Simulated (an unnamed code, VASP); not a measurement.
# Al2AsNO2 (Al2O2 under honeycomb AsN, AB): VASP beside the unnamed code

Aim: how closely do two programs agree when they are given the same cell, functional and k mesh? The cell is taken from a series of runs on this material, whose earlier steps may have relaxed, scaled, displaced or heated it; both programs get it as it stands.

Main program and level: unnamed code; plane waves, with VASP 6.6.1 beside it; PBE with D3(BJ) and PBE, spin-orbit coupling.

## 1. Starting point

The cell holds 6 atoms: 2 O, 2 Al, 1 N and 1 As. Its edges and angles: a = 2.956 Å, b = 2.956 Å, c = 25.526 Å, α = 90.0°, β = 90.0°, γ = 120.0°. Vacuum lies along c.

## 2. The unnamed code: single point, PBE with D3(BJ)

The unnamed code runs on its default PAW (the set named soft_2) files.

A single point takes one fixed geometry, so differences don't come from the geometry; what else differs is listed under the comparison.

input.yaml

```yaml
crystal:
  lattice:
    - [2.9557328725, 0.0, 0.0]
    - [-1.4778664362, 2.5597397544, 0.0]
    - [0.0, 0.0, 25.5263025769]
  atoms:
    - { symbol: O, position: [0.3333333333, 0.6666666667, 0.3525775021] }
    - { symbol: Al, position: [0.0, 0.0, 0.3786326697] }
    - { symbol: Al, position: [0.0, 0.0, 0.4812623795] }
    - { symbol: O, position: [0.3333333333, 0.6666666667, 0.5061339203] }
    - { symbol: "N", position: [0.0, 0.0, 0.6101219632] }
    - { symbol: As, position: [0.6666666667, 0.3333333333, 0.6474224979] }
kpoints:
  mp_grid: { grid: [18, 18, 1] }
  band_path:
    path: [[0, 0, 0], [0.5, 0, 0], [0.33333333, 0.33333333, 0], [0, 0, 0]]
    npoints: 16
hamiltonian:
  xc: pbe
  dispersion: d3bj
scf:
  occupations: { method: fermi_dirac, width: 0.05 }
  convergence: { dr2_threshold: 1.0e-10 }
efield:
  axis: 3
  dipole_correction: true
  ramp_position: 0.97
  ramp_width: 0.06
  amplitude: 0
output:
  dos: { projected: true, e_range: [-6, 5] }
  bader: true
  write_potential: true
  write_density: true
  volumetric_format: npy
  elf: true
```

On the command line:

```bash
$ dft run input.yaml --threads 4 --pin off --max-ram 6144MiB --backend cpu --events-out ev --progress --plain --runs-dir out
```

Numbers of over 12 decimals in the logs are rounded to 6 here.

Output:

```text
Engine: dft, aarch64-unknown-linux-gnu
Pseudopotentials: kind: paw
Pseudopotential: O, paw, valence charge 6, recommended cutoff 420 eV (normal), O.paw
Pseudopotential: Al, paw, valence charge 3, recommended cutoff 420 eV (normal), Al.paw
Pseudopotential: N, paw, valence charge 5, recommended cutoff 420 eV (normal), N.paw
Pseudopotential: As, paw, valence charge 15, recommended cutoff 420 eV (normal), As.paw
Functional definition: PBE
  parameter kappa = 0.804
  parameter beta = 0.066725
  exchange = pbe_x(kappa = kappa, mu = beta*pi^2/3)
  correlation = pbe_c(beta = beta)
Crystal: 6 atoms, lattice volume = 193.130 Å³
Basis set: ecut = 420 eV, 3709 PW (Γ)
Bands: 25, of which v1, the nominal top of the filled ones, is band 19 counted from 1 (18 counted from 0)
Symmetry: 6 space group operations
Space group: P3m1 (ITA 156), of the structure as read, at distance tolerance 5.8e-5 Å
k-points: 37 of 324 (time reversal used)
Non-local potential: O, projectors of the file, l = 0: 2, l = 1: 2, l = 2: 1
Non-local potential: Al, projectors of the file, l = 0: 2, l = 1: 2, l = 2: 1
Non-local potential: N, projectors of the file, l = 0: 2, l = 1: 2, l = 2: 1
Non-local potential: As, projectors of the file, l = 0: 2, l = 1: 2, l = 2: 3, l = 3: 1
PAW form: soft (Blöchl's): semilocal exchange-correlation on the pseudo side does not see the compensation charge
PAW one-centre angular grid: O, 110 points (default); XC on 64 Gauss nodes
PAW one-centre angular grid: Al, 110 points (default); XC on 64 Gauss nodes
PAW one-centre angular grid: N, 110 points (default); XC on 64 Gauss nodes
PAW one-centre angular grid: As, 590 points (default); XC on 64 Gauss nodes
Initial density: superposition of atomic densities (neutral atoms: chi_scale 0, normalization atom), corrected by the library's trained network
Initial wavefunctions: pseudopotential atomic-orbital guess
Functional: x = pbe(κ = 0.804, μ = 0.219515), c = pbe(β = 0.066725)
SCF iter   1: F=—  HF=-7453.966504 eV  |F-HF|=—  |Δ(HF+E_count)|=         —  Δρ=4.45e-3  dr2=3.88e-1  ethr=1.77e-3  p=-0.031 e·Å  D=-2.90e-2 V/Å  ΔV_dip=0.74 eV  dr2_dipole=7.66e-2  V_vac-E_F(+/−)=5.65/4.91 eV  ⟨swp⟩=9.4  Hψ=5517  notcnv=0
efield: sawtooth ramp at fractional position 0.9700 (set: `efield.ramp_position`, or a place that a band, a saddle search or an elastic batch's reference lends), width 0.0600; the density the first Hamiltonian is built on has a dipole p = -0.031 e·Å; the dipole correction subtracts the counter field D = -2.90e-2 V/Å, which shifts the + side's vacuum level by +0.74 eV against the − side's; the planar-averaged density in the ramp window peaks in size at 9.7e-6 e/Å³
preconditioner: auto → none  [insulator: Δε(μ)=1.257 eV  Ē_g=12.612 eV  σ=0.050 eV  W_gap=1.00  n_scr=16 (ndim 8)  ℏωp=14.1 eV  f_vac=0.570  D(μ)=0.00/eV (n_scr^D=0)  ε∞_Penn≈2.3]
SCF iter   2: F=—  HF=-7454.831408 eV  |F-HF|=—  |Δ(HF+E_count)|=   8.65e-1  Δρ=2.94e-2  dr2=4.70e1  ethr=1.02e-3  p=0.171 e·Å  D=1.60e-1 V/Å  ΔV_dip=-4.10 eV  dr2_dipole=1.78e1  V_vac-E_F(+/−)=2.43/6.52 eV  ⟨swp⟩=3.2  Hψ=1941  notcnv=0  defer=51  recentre
preconditioner: auto → LDOS  [metal: Δε(μ)=0.038 eV  Ē_g=11.782 eV  σ=0.050 eV  W_gap=0.19  n_scr=16 (ndim 8)  ℏωp=14.1 eV  f_vac=0.571  D(μ)=2.46/eV (n_scr^D=12)  β→1.0]
SCF iter   3: F=—  HF=-7453.948785 eV  |F-HF|=—  |Δ(HF+E_count)|=   8.83e-1  Δρ=3.90e-3  dr2=3.36e-1  ethr=1.02e-3  p=-0.027 e·Å  D=-2.55e-2 V/Å  ΔV_dip=0.65 eV  dr2_dipole=6.89e-2  V_vac-E_F(+/−)=5.48/4.83 eV  ⟨swp⟩=3.0  Hψ=1881  notcnv=0  defer=32
SCF iter   4: F=—  HF=-7453.919124 eV  |F-HF|=—  |Δ(HF+E_count)|=   2.97e-2  Δρ=3.11e-3  dr2=2.67e-1  ethr=8.85e-4  p=-0.021 e·Å  D=-1.94e-2 V/Å  ΔV_dip=0.50 eV  dr2_dipole=7.10e-2  V_vac-E_F(+/−)=5.25/4.75 eV  ⟨swp⟩=1.2  Hψ=1228  notcnv=0  defer=39
SCF iter   5: F=—  HF=-7453.869191 eV  |F-HF|=—  |Δ(HF+E_count)|=   4.99e-2  Δρ=1.89e-3  dr2=1.39e-1  ethr=7.03e-4  p=0.001 e·Å  D=9.79e-4 V/Å  ΔV_dip=-0.02 eV  dr2_dipole=4.61e-2  V_vac-E_F(+/−)=4.52/4.55 eV  ⟨swp⟩=2.0  Hψ=1191  notcnv=0  defer=51
SCF iter   6: F=—  HF=-7453.840554 eV  |F-HF|=—  |Δ(HF+E_count)|=   2.86e-2  Δρ=1.14e-3  dr2=7.47e-2  ethr=3.66e-4  p=0.025 e·Å  D=2.32e-2 V/Å  ΔV_dip=-0.59 eV  dr2_dipole=2.66e-2  V_vac-E_F(+/−)=4.14/4.73 eV  ⟨swp⟩=2.8  Hψ=1346  notcnv=0  defer=40
SCF iter   7: F=—  HF=-7453.830692 eV  |F-HF|=—  |Δ(HF+E_count)|=   9.86e-3  Δρ=1.15e-3  dr2=4.45e-2  ethr=1.97e-4  p=0.036 e·Å  D=3.35e-2 V/Å  ΔV_dip=-0.85 eV  dr2_dipole=1.53e-2  V_vac-E_F(+/−)=3.94/4.79 eV  ⟨swp⟩=2.2  Hψ=1091  notcnv=0  defer=34
SCF iter   8: F=—  HF=-7453.826527 eV  |F-HF|=—  |Δ(HF+E_count)|=   4.17e-3  Δρ=6.94e-4  dr2=2.47e-2  ethr=1.17e-4  p=0.042 e·Å  D=3.89e-2 V/Å  ΔV_dip=-0.99 eV  dr2_dipole=9.00e-3  V_vac-E_F(+/−)=3.89/4.88 eV  ⟨swp⟩=1.5  Hψ=1148  notcnv=0  defer=33
SCF iter   9: F=—  HF=-7453.824962 eV  |F-HF|=—  |Δ(HF+E_count)|=   1.56e-3  Δρ=9.76e-4  dr2=2.60e-2  ethr=6.50e-5  p=0.057 e·Å  D=5.33e-2 V/Å  ΔV_dip=-1.36 eV  dr2_dipole=8.53e-3  V_vac-E_F(+/−)=3.72/5.08 eV  ⟨swp⟩=2.2  Hψ=1060  notcnv=0  defer=33
SCF iter  10: F=—  HF=-7453.823520 eV  |F-HF|=—  |Δ(HF+E_count)|=   1.44e-3  Δρ=1.35e-4  dr2=7.08e-4  ethr=6.50e-5  p=0.051 e·Å  D=4.78e-2 V/Å  ΔV_dip=-1.22 eV  dr2_dipole=2.39e-4  V_vac-E_F(+/−)=3.78/5.00 eV  ⟨swp⟩=1.1  Hψ=1207  notcnv=0  defer=36
SCF iter  11: F=—  HF=-7453.823468 eV  |F-HF|=—  |Δ(HF+E_count)|=   5.26e-5  Δρ=7.00e-5  dr2=2.30e-4  ethr=1.86e-6  p=0.051 e·Å  D=4.80e-2 V/Å  ΔV_dip=-1.23 eV  dr2_dipole=8.36e-5  V_vac-E_F(+/−)=3.78/5.01 eV  ⟨swp⟩=1.7  Hψ=1001  notcnv=0  defer=36
SCF iter  12: F=—  HF=-7453.823451 eV  |F-HF|=—  |Δ(HF+E_count)|=   1.70e-5  Δρ=2.53e-5  dr2=2.85e-6  ethr=6.05e-7  p=0.052 e·Å  D=4.86e-2 V/Å  ΔV_dip=-1.24 eV  dr2_dipole=2.76e-7  V_vac-E_F(+/−)=3.77/5.02 eV  ⟨swp⟩=1.5  Hψ=925  notcnv=0  defer=36
SCF iter  13: F=—  HF=-7453.823468 eV  |F-HF|=—  |Δ(HF+E_count)|=   1.78e-5  Δρ=1.14e-5  dr2=3.17e-6  ethr=7.51e-9  p=0.052 e·Å  D=4.87e-2 V/Å  ΔV_dip=-1.24 eV  dr2_dipole=1.12e-6  V_vac-E_F(+/−)=3.77/5.02 eV  ⟨swp⟩=2.0  Hψ=1281  notcnv=0  defer=36
SCF iter  14: F=—  HF=-7453.823468 eV  |F-HF|=—  |Δ(HF+E_count)|=   1.25e-7  Δρ=4.94e-6  dr2=7.67e-7  ethr=7.51e-9  p=0.052 e·Å  D=4.86e-2 V/Å  ΔV_dip=-1.24 eV  dr2_dipole=2.44e-7  V_vac-E_F(+/−)=3.78/5.01 eV  ⟨swp⟩=1.0  Hψ=882  notcnv=0  defer=36
SCF iter  15: F=—  HF=-7453.823468 eV  |F-HF|=—  |Δ(HF+E_count)|=   3.29e-8  Δρ=2.23e-6  dr2=1.60e-7  ethr=2.02e-9  p=0.052 e·Å  D=4.86e-2 V/Å  ΔV_dip=-1.24 eV  dr2_dipole=5.57e-8  V_vac-E_F(+/−)=3.77/5.02 eV  ⟨swp⟩=1.0  Hψ=882  notcnv=0  defer=36
SCF iter  16: F=—  HF=-7453.823468 eV  |F-HF|=—  |Δ(HF+E_count)|=   7.83e-9  Δρ=7.15e-7  dr2=1.74e-8  ethr=4.22e-10  p=0.052 e·Å  D=4.86e-2 V/Å  ΔV_dip=-1.24 eV  dr2_dipole=6.17e-9  V_vac-E_F(+/−)=3.77/5.02 eV  ⟨swp⟩=1.0  Hψ=883  notcnv=0  defer=36
SCF iter  17: F=—  HF=-7453.823468 eV  |F-HF|=—  |Δ(HF+E_count)|=  7.76e-10  Δρ=1.37e-7  dr2=1.14e-10  ethr=4.57e-11  p=0.052 e·Å  D=4.86e-2 V/Å  ΔV_dip=-1.24 eV  dr2_dipole=3.01e-11  V_vac-E_F(+/−)=3.77/5.02 eV  ⟨swp⟩=1.6  Hψ=938  notcnv=0  defer=36
SCF iter  18: F=-7453.823468 eV  HF=-7453.823468 eV  |F-HF|=2.73e-12  |Δ(HF+E_count)|=  8.28e-11  Δρ=7.81e-8  dr2=1.89e-11  ethr=1.00e-12  p=0.052 e·Å  D=4.86e-2 V/Å  ΔV_dip=-1.24 eV  dr2_dipole=3.72e-13  V_vac-E_F(+/−)=3.77/5.02 eV  ⟨swp⟩=11.9  Hψ=2901  notcnv=0
SCF 1 converged in 18 iterations: F = -7453.823468 eV  dr2 = 1.89e-11
  greatest PAW one-centre occupation: 0.999 electrons in one spin orbital (limit 2), on the As atom at site 5 (counted from 0), in its partial waves of l = 2
NSCF: frozen V_eff on 49 k-points
efield: sawtooth ramp at fractional position 0.9700 (kept from the solve that this one continues, or follows in the run), width 0.0600; the density the first Hamiltonian is built on has a dipole p = 0.052 e·Å; the dipole correction subtracts the counter field D = 4.86e-2 V/Å, which shifts the + side's vacuum level by -1.24 eV against the − side's; the planar-averaged density in the ramp window peaks in size at 4.0e-6 e/Å³
WARN: The output density's exchange-correlation potential varies sharply where the density is thin. Do not read a vacuum level from v_tot or v_xc, or from such a field of the output density. On a cell that repeats whose density bears no net charge and no dipole along the vacuum's axis use v_es (v_loc + v_h of the components); under efield.dipole_correction with no amplitude use v_es + v_field, which holds any externa [...]
SCF converged after 18 iterations
Free energy (F): -7453.823468 eV
Harris-Foulkes:  -7453.823468 eV  (|F-HF|=2.73e-12)
Internal energy: -7453.818496 eV  (E = F + TS)
E sigma→0 (E₀):  -7453.820982 eV
Entropy (-TS):   -0.004972 eV (-0.829 meV/atom)
Fermi energy:    0.758543 eV
Dipole field:    D = 0.048595 V/Å  (p = 0.051866 e·Å, saw-weighted, corrected)
Work function:   Φ+ = 3.7747 eV   Φ− = 5.0152 eV
Levels:          The Fermi level and band energies are counted from a zero that moves with the ramp; work functions are not
--- Per-component energies (eV) ---
  E_band       = -584.270044
  E_kinetic    = 634.818217
  E_local      = -30529.067279  (includes V_loc(G=0)·N_el)
  E_nonlocal   = -506.996120
  E_hartree    = 15044.860474
  E_xc         = -367.380953
  E_vxc        = -403.110206  (∫ρ·V_xc dr)
  E_paw        = -3214.734040  (= ΣΔE_a)
  E_vpaw       = 132.210067  (= ΣTr[D̂ρ^β])
  E_aug_tail   = 0.005097  (compensation charges beyond the density's cutoff)
  E_efield     = 0.001260  (sawtooth field / dipole correction)
  E_vefield    = -1.850597  (∫n·V_field dr)
  E_ewald      = 11485.744194
  E_disp       = -1.069347  (pairwise vdW)
  E_smearing   = -0.004972  (= −TS)
  E_closure    = -0.000000  (closes the sum)
  Σ components = -7453.823468   (vs F -7453.823468, Δ=0.00e0)
--- Band table (eV; the first three rows and the last of 37) ---
  k-point 0: bands = [... 15 lower, -2.7223, -2.7223, -2.0365, -1.0691, 1.4906, 2.7670, 4.2432, 5.0025, ... 2 higher]
  k-point 1: bands = [... 15 lower, -3.0868, -2.7958, -1.9275, -1.0337, 1.7466, 2.9140, 4.3192, 5.0420, ... 2 higher]
  k-point 2: bands = [... 15 lower, -3.7866, -2.9982, -1.7297, -0.9514, 2.2771, 3.3027, 4.3957, 4.6707, ... 2 higher]
  k-point 36: bands = [... 15 lower, -3.6533, -3.3093, -2.5153, 0.8512, 1.5428, 2.3389, 4.0512, 5.3068, ... 2 higher]
--- Bader charges: 6 sites ---
  site symbol  charge [e]  shift [e] shared [e]
     0      O     -1.7478     0.0015    -1.7497
     1     Al      1.6997     0.0015     1.6037
     2     Al      2.0884     0.0011     1.9232
     3      O     -1.7471     0.0016    -1.7537
     4      N     -1.1758     0.0100    -1.1758
     5     As      1.1524     0.0100     1.1524
  maxima off the nuclei: 1, with 0.2697 electrons
  on the straight line to a nucleus their density falls by 5.4e-4 of itself; PAW files or a low cutoff
  can make one that falls by little (a run on other files and one at a higher cutoff tell): if they did, read the shared
  charge, to which what the maxima have on the atom's side is counted
  estimated error of the sums over rays = 6.8e-4 e
```

Run time: 26 s. Hardware: 4 threads of Arm Neoverse V1, shared host; peak memory 0.57 GiB.

In the SCF lines HF is the Harris–Foulkes energy and dr2 the Hartree energy of the density residual, in eV; the loop may stop once dr2 is under the threshold and the program's other checks hold. Hψ counts applications of the Hamiltonian.

[end of part 1 of 2]

[Lines on the potential files, build, host, timing and source positions are cut from VASP's logs without a mark.]

[Logs are printed without paths, hosts, clocks, repeated set-up lines and the standing remarks that a program may print on its own settings, such as how far it seeks lower states.]

[Hosts, paths, dates, database ids (printed as entryN), source tags and the programs' standing remarks are cut or masked in the printed files.]

[VASP runs that did not converge can be left out without a line of their own.]
